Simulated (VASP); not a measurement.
GaP (zinc blende) is relaxed at rising pressure, each step from the one before. Symmetry mostly holds the structure type, and other phases were not tried. The mesh follows the cell, and a change of mesh leaves a small step in the series.

```cif
data_GaP
_chemical_formula_sum 'Ga1 P1'
_space_group_name_H-M_alt 'P 1'
_space_group_IT_number 1
_cell_length_a 3.88979
_cell_length_b 3.88979
_cell_length_c 3.88979
_cell_angle_alpha 60.000
_cell_angle_beta 60.000
_cell_angle_gamma 60.000
loop_
_space_group_symop_operation_xyz
  'x, y, z'
loop_
_atom_site_label
_atom_site_type_symbol
_atom_site_fract_x
_atom_site_fract_y
_atom_site_fract_z
_atom_site_occupancy
Ga1 Ga 0.00000 0.00000 0.00000 1
P1 P 0.25000 0.25000 0.25000 1
```

The numbers are results of PBE GGA, VASP's PBE PAW potentials (set 64) (plane waves; VASP 6.6.1), not measurements. Settings: 500 eV cut-off, 8×8×8 Γ-centred mesh, Gaussian smearing of 0.050 eV, potentials Ga_d P.

| P (GPa) | V (Å³/atom) | H − H(0) (eV/atom) | space group | k-mesh |
|---|---|---|---|---|
| 0 | 20.81 | 0.000 | F-43m | 8×8×8 |
| 5 | 19.70 | 0.632 | F-43m | 8×8×8 |
| 10 | 18.81 | 1.232 | F-43m | 9×9×9 |
| 20 | 17.48 | 2.362 | F-43m | 9×9×9 |
| 30 | 16.50 | 3.421 | F-43m | 9×9×9 |
| 45 | 15.40 | 4.911 | F-43m | 9×9×9 |

Pressures at which the relaxation failed are left out.

The compound is GaP in the zinc blende structure.
